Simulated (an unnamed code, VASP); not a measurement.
CuW3: VASP beside the unnamed code

The input INCAR:

```
SYSTEM = CuW3
ALGO = Normal
EDIFF = 1E-7
EDIFFG = -0.04
ENCUT = 600
GGA = PE
IBRION = 2
ISIF = 3
ISMEAR = 0
LASPH = .TRUE.
LCHARG = .FALSE.
LREAL = .FALSE.
LWAVE = .FALSE.
NELM = 100
NSW = 90
PREC = Accurate
SIGMA = 0.1
```

File KPOINTS:

```
k-points
0
G
  4 4 4
  0 0 0
```

Contents of POSCAR:

```
CuW3
1.0
    0.0000000000      3.2630038238      3.2630038238
    3.2630038238      0.0000000000      3.2630038238
    3.2630038238      3.2630038238      0.0000000000
Cu W
1 3
Direct
    0.0000000000      0.0000000000      0.0000000000
    0.5000000000      0.5000000000      0.5000000000
    0.2500000000      0.2500000000      0.2500000000
    0.7500000000      0.7500000000      0.7500000000
```

Input for the unnamed code:

```yaml
crystal:
  lattice:
    - [0.0, 3.2630038238, 3.2630038238]
    - [3.2630038238, 0.0, 3.2630038238]
    - [3.2630038238, 3.2630038238, 0.0]
  atoms:
    - { symbol: Cu, position: [0.0, 0.0, 0.0] }
    - { symbol: W, position: [0.5, 0.5, 0.5] }
    - { symbol: W, position: [0.25, 0.25, 0.25] }
    - { symbol: W, position: [0.75, 0.75, 0.75] }
basis:
  ecutwfc: 420
kpoints:
  mp_grid: { grid: [4, 4, 4] }
hamiltonian:
  xc: pbe
scf:
  occupations: { method: gaussian, width: 0.1 }
  lower_state_search: "off"
output:
  forces: true
  stress: true
  eigenvalues: true
relax:
  adjacent_minimum: "off"
  f_tol: 0.04
  max_steps: 70
  cell: { stress_tol: 0.4 }
```

Alike in both runs: task relaxation of cell and atoms; functional PBE; k mesh 4 × 4 × 4; occupations gaussian, width 0.1 eV; no spin polarisation.

```csv
,VASP,unnamed code
version,VASP 6.6.1,unnamed code
potentials or method,"VASP PAW PBE potentials, release 64 (Cu, W_sv)","scalar-relativistic, plane waves, PAW"
plane-wave cutoff (eV),600,420
valence electrons in the cell,53,61
```

The unnamed code gave:

```
gap on the k mesh at the Fermi level, each at its own relaxed structure (eV) : none
relaxed volume (Å³/atom)                                                     : 15.27
relaxed cell length with the largest relative difference (Å)                 : 4.420
energy change over the relaxation (meV/atom)                                 : -183
```

What did VASP give for the same quantities?

gap on the k mesh at the Fermi level, each at its own relaxed structure (eV): none; relaxed volume (Å³/atom): 15.30; relaxed cell length with the largest relative difference (Å): 4.424; energy change over the relaxation (meV/atom): -177.

A gap of «none» marks a metal or a gap that the smearing closes. The two sets of potentials don't hold the same shells in valence.

Caveats: the k mesh is coarse (spacing up to 0.42 Å⁻¹), so the values aren't converged. Spin-orbit coupling is left out, which matters for the levels of W.

Time and hardware:

- unnamed code: 20 s of wall time on 1 thread (processor not recorded), started by `dft run input.yaml --threads 1 --pin off --max-ram 2560MiB --backend cpu --events-out ev --progress --plain --runs-dir out`.

Each run was timed once on a host shared with other jobs, which can slow it. The unnamed code's time covers its whole relaxation, of 5 steps. The unnamed code was a development build.
